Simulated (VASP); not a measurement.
All values below come from PBEsol GGA, VASP's PBE PAW potentials (set 64) (plane waves; VASP).

A VASP calculation is set up with these files.

INCAR:
```
ALGO  =  Normal
EDIFF  =  1E-6
EDIFFG  =  -0.01
ENCUT  =  400
GGA  =  PS
IBRION  =  2
ISIF  =  3
ISMEAR  =  1
LASPH  =  T
LCHARG  =  F
LREAL  =  F
LWAVE  =  F
NELM  =  100
NSW  =  60
PREC  =  Accurate
SIGMA  =  0.1
SYSTEM  =  Al
```

**POSCAR**
```
Al
1.0
  0.0000000000   2.7490390000   2.7490390000
  2.7490390000   0.0000000000   2.7490390000
  2.7490390000   2.7490390000   0.0000000000
Al
2
Direct
  0.7500000000   0.7500000000   0.7500000000
  0.5000000000   0.5000000000   0.5000000000
```

File KPOINTS:
```
Automatic mesh
0
Gamma
10 10 10
0 0 0
```

POTCAR, in this order: Al (PBE.64 set). Program: vasp_std.

What VASP printed:

OSZICAR:
```
       N       E                     dE             d eps       ncg     rms          rms(c)
DAV:   1     0.119564034725E+01    0.11956E+01   -0.19544E+03   658   0.530E+02
DAV:   2    -0.592437262648E+01   -0.71200E+01   -0.67569E+01   945   0.481E+01
DAV:   3    -0.600340492100E+01   -0.79032E-01   -0.77748E-01   847   0.669E+00
DAV:   4    -0.600385273107E+01   -0.44781E-03   -0.44654E-03  1043   0.433E-01
DAV:   5    -0.600385339725E+01   -0.66618E-06   -0.66619E-06   924   0.154E-02    0.215E+00
DAV:   6    -0.597971538083E+01    0.24138E-01   -0.94932E-03   840   0.586E-01    0.129E+00
DAV:   7    -0.596749351324E+01    0.12222E-01   -0.20191E-02   784   0.897E-01    0.143E-01
DAV:   8    -0.596746277757E+01    0.30736E-04   -0.62145E-04   917   0.185E-01    0.144E-01
DAV:   9    -0.596746293434E+01   -0.15677E-06   -0.13999E-05   896   0.279E-02    0.331E-02
DAV:  10    -0.596745828714E+01    0.46472E-05   -0.66896E-06   854   0.148E-02    0.312E-02
DAV:  11    -0.596745934653E+01   -0.10594E-05   -0.20273E-07   462   0.390E-03    0.612E-02
DAV:  12    -0.596745867841E+01    0.66811E-06   -0.43336E-08   441   0.191E-03
   1 F= -.59674587E+01 E0= -.59674437E+01  d E =-.596746E+01
       N       E                     dE             d eps       ncg     rms          rms(c)
DAV:   1    -0.672262514669E+01   -0.75517E+00   -0.11030E+01   812   0.183E+01    0.231E+00
DAV:   2    -0.657632996990E+01    0.14630E+00   -0.22208E-01   826   0.344E+00    0.106E+00
DAV:   3    -0.648816400724E+01    0.88166E-01   -0.15752E-01   679   0.175E+00    0.354E-01
DAV:   4    -0.648752933328E+01    0.63467E-03   -0.38251E-03  1001   0.446E-01    0.315E-01
DAV:   5    -0.648753280214E+01   -0.34689E-05   -0.19762E-04   791   0.979E-02    0.109E-01
DAV:   6    -0.648752080017E+01    0.12002E-04   -0.21704E-05   707   0.288E-02    0.132E-02
DAV:   7    -0.648752230404E+01   -0.15039E-05   -0.87321E-07   637   0.772E-03    0.706E-04
DAV:   8    -0.648752241852E+01   -0.11448E-06   -0.68440E-08   392   0.172E-03
   2 F= -.64875224E+01 E0= -.64872824E+01  d E =-.520064E+00
       N       E                     dE             d eps       ncg     rms          rms(c)
DAV:   1    -0.651654202622E+01   -0.29020E-01   -0.45227E-01   777   0.398E+00    0.561E-01
DAV:   2    -0.651089971476E+01    0.56423E-02   -0.76365E-03   819   0.601E-01    0.202E-01
DAV:   3    -0.650772132135E+01    0.31784E-02   -0.41742E-03   679   0.292E-01    0.903E-02
DAV:   4    -0.650748817575E+01    0.23315E-03   -0.50280E-04   819   0.111E-01    0.647E-02
DAV:   5    -0.650749112053E+01   -0.29448E-05   -0.11524E-05   840   0.265E-02    0.896E-03
DAV:   6    -0.650749033149E+01    0.78904E-06   -0.24015E-07   427   0.331E-03
   3 F= -.65074903E+01 E0= -.65078045E+01  d E =-.540032E+00
       N       E                     dE             d eps       ncg     rms          rms(c)
DAV:   1    -0.650756726148E+01   -0.76141E-04   -0.30485E-03   784   0.324E-01    0.455E-02
DAV:   2    -0.650752902335E+01    0.38238E-04   -0.53231E-05   819   0.508E-02    0.163E-02
DAV:   3    -0.650750690583E+01    0.22118E-04   -0.28382E-05   679   0.240E-02    0.707E-03
DAV:   4    -0.650750494336E+01    0.19625E-05   -0.31039E-06   721   0.884E-03    0.500E-03
DAV:   5    -0.650750465818E+01    0.28517E-06   -0.81589E-08   364   0.236E-03
   4 F= -.65075047E+01 E0= -.65077932E+01  d E =-.540046E+00
       N       E                     dE             d eps       ncg     rms          rms(c)
DAV:   1    -0.650754825260E+01   -0.43309E-04   -0.55825E-04   784   0.139E-01    0.196E-02
DAV:   2    -0.650754168601E+01    0.65666E-05   -0.96534E-06   819   0.217E-02    0.701E-03
DAV:   3    -0.650753815466E+01    0.35314E-05   -0.52332E-06   679   0.103E-02    0.298E-03
DAV:   4    -0.650753809962E+01    0.55040E-07   -0.50694E-07   350   0.375E-03
   5 F= -.65075381E+01 E0= -.65078384E+01  d E =-.334414E-04
```

OUTCAR:
```
------------------------ aborting loop because EDIFF is reached ----------------------------------------
  FORCE on cell =-STRESS in cart. coord.  units (eV):
  Direction    XX          YY          ZZ          XY          YZ          ZX
  --------------------------------------------------------------------------------------
  Total       -0.0014803     -0.0014803     -0.0014803     -0.0000000     -0.0000000      0.0000000
  in kB       -0.0441578     -0.0441578     -0.0441578     -0.0000000     -0.0000000      0.0000000
  external PRESSURE =      -0.0441578 kB  Pullay stress =       0.0000000 kB
  volume of cell :       53.71
      direct lattice vectors                 reciprocal lattice vectors
     0.000000000  2.994626143  2.994626143    -0.166965750  0.166965750  0.166965750
     2.994626143  0.000000000  2.994626143     0.166965750 -0.166965750  0.166965750
     2.994626143  2.994626143  0.000000000     0.166965750  0.166965750 -0.166965750
 POSITION                                       TOTAL-FORCE (eV/Angst)
 -----------------------------------------------------------------------------------
      4.49194      4.49194      4.49194        -0.000000     -0.000000     -0.000000
      2.99463      2.99463      2.99463         0.000000      0.000000      0.000000
 -----------------------------------------------------------------------------------
    total drift:                                0.000000      0.000000     -0.000000
  FREE ENERGIE OF THE ION-ELECTRON SYSTEM (eV)
  ---------------------------------------------------
  free  energy   TOTEN  =        -6.5075380996 eV

  energy  without entropy=       -6.5084390431  energy(sigma->0) =       -6.50783841

 reached required accuracy - stopping structural energy minimisation
```
(Selected blocks of OUTCAR.)

**CONTCAR**
```
Al
   1.00000000000000
     0.0000000000000000    2.9946261430352052    2.9946261430352057
     2.9946261430352052    0.0000000000000000    2.9946261430352057
     2.9946261430352052    2.9946261430352052    0.0000000000000000
  Al
     2
Direct
     0.7500000000000000    0.7500000000000000    0.7500000000000000
     0.5000000000000000    0.5000000000000000    0.5000000000000000
```

**OUTCAR**
```
 val. band max:        2.8872374178   @ k =   0.5000   0.3000   0.0000

 cond. band min:       2.9969534518   @ k =   0.2000   0.2000   0.0000


 Fermi energy:         2.9045080871

 k-point     1 :       0.0000    0.0000    0.0000
  band No.  band energies     occupation
      1      -5.0619      2.00000
      2       5.0807      0.00000
      3       5.0807      0.00000
      4       5.0807      0.00000
      5       6.9071      0.00000
      6       6.9071      0.00000
      7       6.9071      0.00000

 k-point     2 :       0.1000    0.0000    0.0000
  band No.  band energies     occupation
      1      -4.9491      2.00000
      2       4.0818     -0.00000
      3       4.8917     -0.00000
      4       4.8917     -0.00000
      5       7.0111      0.00000
      6       7.1803      0.00000
      7       7.1803      0.00000

 k-point     3 :       0.2000    0.0000    0.0000
  band No.  band energies     occupation
      1      -4.6149      2.00000
      2       2.4709      2.00000
      3       4.5529     -0.00000
      4       4.5529     -0.00000
      5       6.7639      0.00000
      6       7.5961      0.00000
      7       7.5961      0.00000

 k-point     4 :       0.3000    0.0000    0.0000
  band No.  band energies     occupation
      1      -4.0779      2.00000
      2       0.9244      2.00000
      3       4.2711     -0.00000
      4       4.2711     -0.00000
      5       6.4755      0.00000
      6       7.6078      0.00000
      7       7.6078      0.00000

 k-point     5 :       0.4000    0.0000    0.0000
  band No.  band energies     occupation
      1      -3.4085      2.00000
      2      -0.3721      2.00000
      3       4.0988     -0.00000
      4       4.0988     -0.00000
      5       6.2857      0.00000
      6       7.4030      0.00000
      7       7.4030      0.00000

 k-point     6 :       0.5000    0.0000    0.0000
  band No.  band energies     occupation
      1      -2.9784      2.00000
...
```

Energy and stress use the plane-wave basis of the starting cell.

The structure was generated: Al was put into the diamond type (Fd-3m), which need not be its known phase. This run relaxes it. Symmetry was kept, so distortions that lower it aren't found.
